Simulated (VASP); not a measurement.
Level of theory: PBEsol GGA, VASP's PBE PAW potentials (set 64) (plane waves; VASP 6.6.1).

VASP input:

**INCAR**
```
ALGO = Normal
EDIFF = 1E-6
ENCUT = 300
GGA = PS
ISIF = 2
ISMEAR = 0
LASPH = .TRUE.
LCHARG = .FALSE.
LMAXMIX = 4
LREAL = .FALSE.
LWAVE = .FALSE.
NELM = 100
PREC = Accurate
SIGMA = 0.2
SYSTEM = TiS2
```

KPOINTS:
```
Automatic mesh
0
Gamma
8 8 4
0 0 0
```

POSCAR:
```
TiS2
1
    1.7050000000    -2.9531470000     0.0000000000
    1.7050000000     2.9531470000     0.0000000000
    0.0000000000     0.0000000000     5.7000000000
Ti S
1 2
Direct
  0.0136830000  -0.0025190000  -0.0049850000
  0.3249480000   0.6556570000   0.2519110000
  0.6613700000   0.3468620000   0.7530750000
```

POTCAR, in this order: Ti_sv S (PBE.64 set). Program: vasp_std.

Output of the run:

File OSZICAR:
```
       N       E                     dE             d eps       ncg     rms          rms(c)
DAV:   1     0.154513671446E+03    0.15451E+03   -0.87678E+03  4240   0.105E+03
DAV:   2    -0.117037059999E+02   -0.16622E+03   -0.16426E+03  4976   0.316E+02
DAV:   3    -0.245118717153E+02   -0.12808E+02   -0.12654E+02  6256   0.870E+01
DAV:   4    -0.248090579351E+02   -0.29719E+00   -0.29710E+00  5848   0.130E+01
DAV:   5    -0.248199236034E+02   -0.10866E-01   -0.10865E-01  6544   0.208E+00    0.148E+01
DAV:   6    -0.222066041673E+02    0.26133E+01   -0.41138E+01  5968   0.519E+01    0.112E+01
DAV:   7    -0.213835055837E+02    0.82310E+00   -0.21231E+01  6208   0.319E+01    0.560E+00
DAV:   8    -0.211381892676E+02    0.24532E+00   -0.39971E+00  5376   0.157E+01    0.273E+00
DAV:   9    -0.210764768458E+02    0.61712E-01   -0.44035E-01  5440   0.525E+00    0.633E-01
DAV:  10    -0.210760214240E+02    0.45542E-03   -0.21570E-02  5168   0.126E+00    0.333E-01
DAV:  11    -0.210776521349E+02   -0.16307E-02   -0.16763E-02  6272   0.862E-01    0.315E-01
DAV:  12    -0.210759868489E+02    0.16653E-02   -0.97900E-03  6232   0.675E-01    0.490E-02
DAV:  13    -0.210760052965E+02   -0.18448E-04   -0.10149E-04  4592   0.742E-02    0.275E-02
DAV:  14    -0.210759955277E+02    0.97688E-05   -0.63711E-05  6792   0.525E-02    0.846E-03
DAV:  15    -0.210759954360E+02    0.91688E-07   -0.16599E-06  3560   0.108E-02
   1 F= -.21075995E+02 E0= -.21069993E+02  d E =-.120051E-01
```

OUTCAR:
```
------------------------ aborting loop because EDIFF is reached ----------------------------------------
  FORCE on cell =-STRESS in cart. coord.  units (eV):
  Direction    XX          YY          ZZ          XY          YZ          ZX
  --------------------------------------------------------------------------------------
  Total       -1.0684492     -1.5212385     -0.7679487      0.0600927      0.5959099      0.3399129
  in kB      -29.8229210    -42.4613289    -21.4352475      1.6773269     16.6332415      9.4877649
  external PRESSURE =     -31.2398325 kB  Pullay stress =       0.0000000 kB
  volume of cell :       57.40
      direct lattice vectors                 reciprocal lattice vectors
     1.705000000 -2.953147000  0.000000000     0.293255132 -0.169310908  0.000000000
     1.705000000  2.953147000  0.000000000     0.293255132  0.169310908  0.000000000
     0.000000000  0.000000000  5.700000000     0.000000000  0.000000000  0.175438596
  FREE ENERGIE OF THE ION-ELECTRON SYSTEM (eV)
  ---------------------------------------------------
  free  energy   TOTEN  =       -21.0759954360 eV

  energy  without entropy=      -21.0639902861  energy(sigma->0) =      -21.06999286
```
(Selected blocks of OUTCAR.)

At this cut-off the stress carries a Pulay error, which pulls relaxed volumes low.

The structure is a typed TiS2 crystal (P-3m1). The cell was not relaxed at this level, atoms are displaced from their ideal sites.
